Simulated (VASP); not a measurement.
Method: PBE GGA, VASP's PBE PAW potentials (set 64) (plane waves; VASP 6.6.1).

The input files of a VASP run:

File KPOINTS:
```
k-points along high-symmetry lines
15
Line-mode
Reciprocal
  0.000000   0.000000   0.000000 ! GAMMA
  0.500000   0.000000   0.500000 ! X

  0.500000   0.000000   0.500000 ! X
  0.625000   0.250000   0.625000 ! U

  0.375000   0.375000   0.750000 ! K
  0.000000   0.000000   0.000000 ! GAMMA

  0.000000   0.000000   0.000000 ! GAMMA
  0.500000   0.500000   0.500000 ! L

  0.500000   0.500000   0.500000 ! L
  0.500000   0.250000   0.750000 ! W

  0.500000   0.250000   0.750000 ! W
  0.500000   0.000000   0.500000 ! X
```

**INCAR**
```
SYSTEM = Sr
PREC = Accurate
ENCUT = 520
EDIFF = 1E-7
NELM = 100
ALGO = Normal
LREAL = .FALSE.
LASPH = .TRUE.
ISMEAR = 0
SIGMA = 0.05
GGA = PE
LMAXMIX = 4
LWAVE = .FALSE.
LCHARG = .FALSE.
LORBIT = 11
ICHARG = 11
```

**POSCAR**
```
Sr
1
    0.0000000000     3.0097048105     3.0097048105
    3.0097048105     0.0000000000     3.0097048105
    3.0097048105     3.0097048105     0.0000000000
Sr
1
Direct
  0.0000000000   0.0000000000   0.0000000000
```

POTCAR, in this order: Sr_sv (PBE.64 set). Program: vasp_std. Read from the step before: CHGCAR.

The run wrote:

File OSZICAR:
```
       N       E                     dE             d eps       ncg     rms          rms(c)
DAV:   1     0.383669464358E+02    0.38367E+02   -0.49154E+03  1620   0.959E+02
DAV:   2    -0.251779001866E+00   -0.38619E+02   -0.38240E+02  1800   0.166E+02
DAV:   3    -0.179570275253E+01   -0.15439E+01   -0.15275E+01  2496   0.279E+01
DAV:   4    -0.184366203988E+01   -0.47959E-01   -0.47932E-01  2318   0.416E+00
DAV:   5    -0.184430132976E+01   -0.63929E-03   -0.63918E-03  2567   0.344E-01
DAV:   6    -0.184430998736E+01   -0.86576E-05   -0.86572E-05  2270   0.272E-02
DAV:   7    -0.184431000805E+01   -0.20692E-07   -0.20808E-07  2488   0.172E-03
   1 F= -.18443100E+01 E0= -.18417922E+01  d E =-.503560E-02
```

OUTCAR:
```
 val. band max:        1.6485057528   @ k =   0.5000   0.3036   0.6964

 cond. band min:       1.6536613886   @ k =   0.5000   0.4107   0.5893



 k-point     1 :       0.0000    0.0000    0.0000
  band No.  band energies     occupation
      1     -34.9838      2.00000
      2     -16.8706      2.00000
      3     -16.8706      2.00000
      4     -16.8706      2.00000
      5      -2.0445      2.00000
      6       3.9684      0.00000
      7       3.9684      0.00000
      8       3.9684      0.00000
      9       5.4481      0.00000

 k-point     2 :       0.0357    0.0000    0.0357
  band No.  band energies     occupation
      1     -34.9835      2.00000
      2     -16.8731      2.00000
      3     -16.8715      2.00000
      4     -16.8715      2.00000
      5      -2.0167      2.00000
      6       3.9243      0.00000
      7       3.9817      0.00000
      8       3.9817      0.00000
      9       5.4009      0.00000

 k-point     3 :       0.0714    0.0000    0.0714
  band No.  band energies     occupation
      1     -34.9828      2.00000
      2     -16.8806      2.00000
      3     -16.8742      2.00000
      4     -16.8742      2.00000
      5      -1.9338      2.00000
      6       3.8009      0.00000
      7       4.0220      0.00000
      8       4.0220      0.00000
      9       5.2536      0.00000

 k-point     4 :       0.1071    0.0000    0.1071
  band No.  band energies     occupation
      1     -34.9817      2.00000
      2     -16.8926      2.00000
      3     -16.8786      2.00000
      4     -16.8786      2.00000
      5      -1.7975      2.00000
      6       3.6194      0.00000
      7       4.0898      0.00000
      8       4.0898      0.00000
      9       5.0196      0.00000

 k-point     5 :       0.1429    0.0000    0.1429
  band No.  band energies     occupation
      1     -34.9801      2.00000
      2     -16.9084      2.00000
      3     -16.8845      2.00000
      4     -16.8845      2.00000
...
```

The density is held fixed in this step, so its total energy and stress have no physical meaning.

The crystal is Sr in the fcc structure, a metal: the "val. band max" and "cond. band min" in the log come from the sampled k-points of the path and don't bound a real gap. It was relaxed first.
